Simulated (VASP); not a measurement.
These are LDA (Ceperley-Alder, Perdew-Zunger), VASP's LDA PAW potentials (set 64) (plane waves; VASP 6.6.1) values and carry that method's errors.

Input for VASP

File KPOINTS:
```
Automatic mesh
0
Gamma
1 1 1
0 0 0
```

**POSCAR**
```
H atom
1
   12.0000000000     0.0000000000     0.0000000000
    0.0000000000    12.5000000000     0.0000000000
    0.0000000000     0.0000000000    13.0000000000
H
1
Direct
  0.0000000000   0.0000000000   0.0000000000
```

### INCAR
```
SYSTEM = H atom
PREC = Normal
ENCUT = 520
EDIFF = 1E-6
NELM = 200
ALGO = All
LREAL = .FALSE.
LASPH = .TRUE.
ISMEAR = 0
SIGMA = 0.01
ISPIN = 2
MAGMOM = 1
LORBIT = 10
LWAVE = .FALSE.
LCHARG = .FALSE.
ISYM = 0
NUPDOWN = 1
```

POTCAR, in this order: H (LDA.64 set). Program: vasp_gam. Read from the step before: WAVECAR.

The run wrote:

### OSZICAR
```
       N       E                     dE             d eps       ncg     rms           ort
SDA:   1    -0.896665613094E+00   -0.89667E+00    0.00000E+00     5   0.245E-09   0.000E+00
CGA:   2    -0.896665613148E+00   -0.54218E-10   -0.58021E-10     5   0.673E-11  -0.119E-10
   1 F= -.89666561E+00 E0= -.89666561E+00  d E =-.224990E-12  mag=     1.0000
```

File OUTCAR:
```
------------------------ aborting loop because EDIFF is reached ----------------------------------------
  FORCE on cell =-STRESS in cart. coord.  units (eV):
  Direction    XX          YY          ZZ          XY          YZ          ZX
  --------------------------------------------------------------------------------------
  Total       -0.0089778     -0.0088252     -0.0088406      0.0000000     -0.0000000     -0.0000000
  in kB       -0.0073764     -0.0072510     -0.0072637      0.0000000     -0.0000000     -0.0000000
  external PRESSURE =      -0.0072970 kB  Pullay stress =       0.0000000 kB
  volume of cell :     1950.00
      direct lattice vectors                 reciprocal lattice vectors
    12.000000000  0.000000000  0.000000000     0.083333333  0.000000000  0.000000000
     0.000000000 12.500000000  0.000000000     0.000000000  0.080000000  0.000000000
     0.000000000  0.000000000 13.000000000     0.000000000  0.000000000  0.076923077
 POSITION                                       TOTAL-FORCE (eV/Angst)
 -----------------------------------------------------------------------------------
      0.00000      0.00000      0.00000         0.000000     -0.000000      0.000000
 -----------------------------------------------------------------------------------
    total drift:                                0.000000     -0.000000      0.000000
  FREE ENERGIE OF THE ION-ELECTRON SYSTEM (eV)
  ---------------------------------------------------
  free  energy   TOTEN  =        -0.8966656131 eV

  energy  without entropy=       -0.8966656131  energy(sigma->0) =       -0.89666561

 total charge

# of ion       s       p       d       tot
------------------------------------------
    1        0.362   0.000   0.000   0.362

 magnetization (x)

# of ion       s       p       d       tot
------------------------------------------
    1        0.362   0.000   0.000   0.362
```
(Selected blocks of OUTCAR.)

The one electron fills the 1s level, so the atom is in its ground state.

The cell is a free atom in a box.
